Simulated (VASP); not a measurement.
VASP runs on ScBi (space group Fm-3m) share one base input (LDA (Ceperley-Alder, Perdew-Zunger), plane waves, VASP's LDA PAW potentials (set 64)) and change the settings named in each case.

**KPOINTS**
```
Automatic mesh
0
Gamma
8 8 8
0 0 0
```

File POSCAR:
```
ScBi
1
    0.0000000000     3.0777590000     3.0777590000
    3.0777590000     0.0000000000     3.0777590000
    3.0777590000     3.0777590000     0.0000000000
Sc Bi
1 1
Direct
  0.5000000000   0.5000000000   0.5000000000
  0.0000000000   0.0000000000   0.0000000000
```

INCAR:
```
! general
SYSTEM  = ScBi
PREC    = Accurate
ENCUT   = 300
LREAL   = .FALSE.
LASPH   = .TRUE.

! electronic loop
EDIFF   = 1E-6
NELM    = 100
ALGO    = Normal
LMAXMIX = 4

! smearing
ISMEAR  = 0
SIGMA   = 0.2

! ions
ISIF    = 2

! output
LWAVE   = .FALSE.
LCHARG  = .FALSE.
```

POTCAR, in this order: Sc_sv Bi_d (LDA.64 set). Program: vasp_std.

**Question.** The input is changed, and against the base run the energy per atom (σ→0) rises by 0.005 eV/atom; the pressure increases by 0.05 GPa. Name the change that produced these shifts.
A. GGA = PS, POTCAR Sc_sv Bi_d (PBE.64 set)
B. KPOINTS 5×5×5 Γ-centred mesh
C. GGA_COMPAT = .FALSE., LNONCOLLINEAR = .TRUE., LSORBIT = .TRUE., MAGMOM = 0.0 0.0 0.0 0.0 0.0 0.0, program vasp_ncl

**Answer.** B, KPOINTS 5×5×5 Γ-centred mesh

At this cut-off the stress carries a Pulay error, which pulls relaxed volumes low.

The structure comes from a computed database's ScBi entry (Fm-3m); how it stands against other phases isn't given here. The cell was not relaxed at this level, and it may have been scaled.
